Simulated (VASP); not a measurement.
Computed with PBE GGA, VASP's PBE PAW potentials (set 64) (plane waves; VASP).

A VASP calculation is set up with these files.

**KPOINTS**
```
K-points
0
gamma
10 10 10
```

**POSCAR**
```
MgO
2.1650930
  0.0000000000   1.0000000032   1.0000000032
  1.0000000032   0.0000000000   1.0000000032
  1.0000000032   1.0000000032   0.0000000000
Mg O
1 1
Cart
  0.0000000000   0.0000000000   0.0000000000
  1.0000000032   1.0000000032   1.0000000032
```

### INCAR
```
SYSTEM = MgO
PREC = Accurate; ENCUT = 520; LREAL = .False.
LASPH = .True.
EDIFF = 1E-8; NELM = 100; ALGO = Normal
ISMEAR = 0; SIGMA = 0.01
GGA = PE
LWAVE = .False.; LCHARG = .False.
LEPSILON = .True.
```

POTCAR, in this order: Mg O (PBE.64 set). Program: vasp_std.

The run wrote:

**OUTCAR**
```
 ion  position               nearest neighbor table
   1  0.000  0.000  0.000-   2 2.17   2 2.17   2 2.17   2 2.17   2 2.17   2 2.17
   2  0.500  0.500  0.500-   1 2.17   1 2.17   1 2.17   1 2.17   1 2.17   1 2.17
  LATTYP: Found a face centered cubic cell.
 ALAT       =     4.3301860140
 Subroutine PRICEL returns:
 Original cell was already a primitive cell.
 Subroutine GETGRP returns: Found 48 space group operations
The static configuration has the point symmetry O_h .
The dynamic configuration has the point symmetry O_h .
 Subroutine INISYM returns: Found 48 space group operations
 Subroutine IBZKPT returns following result:
 Found     47 irreducible k-points:

 Following reciprocal coordinates:
            Coordinates               Weight
  0.000000  0.000000  0.000000      1.000000
  0.100000  0.000000  0.000000      8.000000
  0.200000  0.000000  0.000000      8.000000
  0.300000  0.000000  0.000000      8.000000
  0.400000  0.000000  0.000000      8.000000
  0.500000  0.000000  0.000000      4.000000
  0.100000  0.100000  0.000000      6.000000
  0.200000  0.100000  0.000000     24.000000
  0.300000  0.100000  0.000000     24.000000
  0.400000  0.100000  0.000000     24.000000
  0.500000  0.100000  0.000000     24.000000
 -0.400000  0.100000  0.000000     24.000000
 -0.300000  0.100000  0.000000     24.000000
 -0.200000  0.100000  0.000000     24.000000
 -0.100000  0.100000  0.000000     12.000000
  0.200000  0.200000  0.000000      6.000000
  0.300000  0.200000  0.000000     24.000000
  0.400000  0.200000  0.000000     24.000000
  0.500000  0.200000  0.000000     24.000000
 -0.400000  0.200000  0.000000     24.000000
 -0.300000  0.200000  0.000000     24.000000
 -0.200000  0.200000  0.000000     12.000000
  0.300000  0.300000  0.000000      6.000000
  0.400000  0.300000  0.000000     24.000000
...
```

### OUTCAR
```


 HEAD OF MICROSCOPIC STATIC DIELECTRIC TENSOR (INDEPENDENT PARTICLE, excluding Hartree and local field effects)
 ------------------------------------------------------
           3.314388     0.000000    -0.000000
           0.000000     3.314388     0.000000
          -0.000000     0.000000     3.314388
 ------------------------------------------------------

 MACROSCOPIC STATIC DIELECTRIC TENSOR (including local field effects in DFT)
 ------------------------------------------------------
           3.248942    -0.000000    -0.000000
          -0.000000     3.248942     0.000000
          -0.000000    -0.000000     3.248942
 ------------------------------------------------------

 PIEZOELECTRIC TENSOR (including local field effects)  for field in x, y, z        (e  Angst)
          XX          YY          ZZ          XY          YZ          ZX
  --------------------------------------------------------------------------------
  x     0.00000     0.00000     0.00000     0.00000     0.00000     0.00000
  y     0.00000     0.00000     0.00000     0.00000     0.00000     0.00000
  z     0.00000     0.00000     0.00000     0.00000     0.00000     0.00000

 PIEZOELECTRIC TENSOR (including local field effects)  for field in x, y, z        (C/m^2)
          XX          YY          ZZ          XY          YZ          ZX
  --------------------------------------------------------------------------------
  x     0.00000     0.00000     0.00000     0.00000     0.00000     0.00000
  y     0.00000     0.00000     0.00000     0.00000     0.00000     0.00000
  z     0.00000     0.00000     0.00000     0.00000     0.00000     0.00000

 BORN EFFECTIVE CHARGES (including local field effects) (in |e|, cummulative output)
 ---------------------------------------------------------------------------------
 ion    1
    1     2.00447     0.00000     0.00000
    2     0.00000     2.00447    -0.00000
    3    -0.00000    -0.00000     2.00447
 ion    2
    1    -2.00447     0.00000    -0.00000
    2     0.00000    -2.00447     0.00000
    3     0.00000     0.00000    -2.00447
```
(Selected blocks of OUTCAR.)

The compound is MgO in the rock salt structure. This cell is one point of a volume scan, at 1.06 of the reference volume.
